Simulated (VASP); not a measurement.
Here is the system:

```
CELL_PARAMETERS angstrom
      0.00000     3.27729     3.27729
      3.27729     0.00000     3.27729
      3.27729     3.27729     0.00000
ATOMIC_POSITIONS crystal
  Sn 0.00000 0.00000 0.00000
  Sn 0.25000 0.25000 0.25000
```

These are AM05 GGA, VASP's PBE PAW potentials (set 64) (plane waves; VASP 6.6.1) values and carry that method's errors. Numerical set-up: 520 eV cut-off, Gaussian smearing of 0.050 eV, potentials Sn_d.

**Question.** Give the energies of bands 12 to 17 at the high-symmetry points, in eV from the Fermi level.

**Answer.** 
| band | Γ | X | U | L | W |
|---|---|---|---|---|---|
| 12 | -0.91 | -7.45 | -6.98 | -6.21 | -7.40 |
| 13 | 0.06 | -2.38 | -3.24 | -1.09 | -2.92 |
| 14 | 0.06 | -2.38 | -2.04 | -1.09 | -2.92 |
| 15 | 0.06 | 0.86 | 1.12 | -0.09 | 3.31 |
| 16 | 2.14 | 0.86 | 3.31 | 3.21 | 3.31 |
| 17 | 2.14 | 7.51 | 5.62 | 3.21 | 4.04 |

It has no gap at this level: it comes out as a metal or semimetal. Spin–orbit coupling was left out; it would split the threefold level at Γ (bands 13 to 15).

The compound is Sn in the diamond structure, grey tin, stable below 13 °C. It was relaxed first.
